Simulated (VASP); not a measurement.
VASP runs on YSi (space group Cmcm) share one base input (LDA (Ceperley-Alder, Perdew-Zunger), plane waves, VASP's LDA PAW potentials (set 64)) and change the settings named in each case.

INCAR:
```
SYSTEM = YSi
PREC = Accurate
ENCUT = 300
EDIFF = 1E-6
NELM = 100
ALGO = Normal
LREAL = .FALSE.
LASPH = .TRUE.
ISMEAR = -1
SIGMA = 0.1
LMAXMIX = 4
LWAVE = .FALSE.
LCHARG = .FALSE.
ISIF = 2
```

KPOINTS:
```
Automatic mesh
0
Gamma
6 6 6
0 0 0
```

**POSCAR**
```
YSi
1
    2.1433000000    -5.2837750000     0.0000000000
    2.1433000000     5.2837750000     0.0000000000
    0.0000000000     0.0000000000     3.8336500000
Y Si
2 2
Direct
  0.1406300000   0.8593700000   0.2500000000
  0.8593700000   0.1406300000   0.7500000000
  0.4244800000   0.5755200000   0.2500000000
  0.5755200000   0.4244800000   0.7500000000
```

POTCAR, in this order: Y_sv Si (LDA.64 set). Program: vasp_std.

| change | E (eV/atom) | P (GPa) | largest force (eV/Å) | −TS (eV) |
|---|---|---|---|---|
| base run | -7.3652 | -4.89 | 0.103 | -0.0898 |
| GGA = PS, POTCAR Y_sv Si (PBE.64 set) | -7.1975 | -2.82 | 0.074 | -0.0886 |
| GGA_COMPAT = .FALSE., LNONCOLLINEAR = .TRUE., LSORBIT = .TRUE., MAGMOM = 0.0 0.0 0.0 0.0 0.0 0.0 0.0 0.0 0.0 0.0 0.0 0.0, program vasp_ncl | ? | ? | ? | ? |
| KPOINTS 4×4×4 Γ-centred mesh | ? | ? | ? | ? |

What belongs in the gaps?

- KPOINTS 4×4×4 Γ-centred mesh, E (eV/atom): -7.3751
- KPOINTS 4×4×4 Γ-centred mesh, P (GPa): -4.90
- KPOINTS 4×4×4 Γ-centred mesh, largest force (eV/Å): 0.136
- KPOINTS 4×4×4 Γ-centred mesh, −TS (eV): -0.0603
- GGA_COMPAT = .FALSE., LNONCOLLINEAR = .TRUE., LSORBIT = .TRUE., MAGMOM = 0.0 0.0 0.0 0.0 0.0 0.0 0.0 0.0 0.0 0.0 0.0 0.0, program vasp_ncl, E (eV/atom): -7.3910
- GGA_COMPAT = .FALSE., LNONCOLLINEAR = .TRUE., LSORBIT = .TRUE., MAGMOM = 0.0 0.0 0.0 0.0 0.0 0.0 0.0 0.0 0.0 0.0 0.0 0.0, program vasp_ncl, P (GPa): -4.88
- GGA_COMPAT = .FALSE., LNONCOLLINEAR = .TRUE., LSORBIT = .TRUE., MAGMOM = 0.0 0.0 0.0 0.0 0.0 0.0 0.0 0.0 0.0 0.0 0.0 0.0, program vasp_ncl, largest force (eV/Å): 0.104
- GGA_COMPAT = .FALSE., LNONCOLLINEAR = .TRUE., LSORBIT = .TRUE., MAGMOM = 0.0 0.0 0.0 0.0 0.0 0.0 0.0 0.0 0.0 0.0 0.0 0.0, program vasp_ncl, −TS (eV): -0.0899

Energies of different potentials or functionals have different zeros.

The structure comes from a computed database's YSi entry (Cmcm); how it stands against other phases isn't given here. The cell was not relaxed at this level.
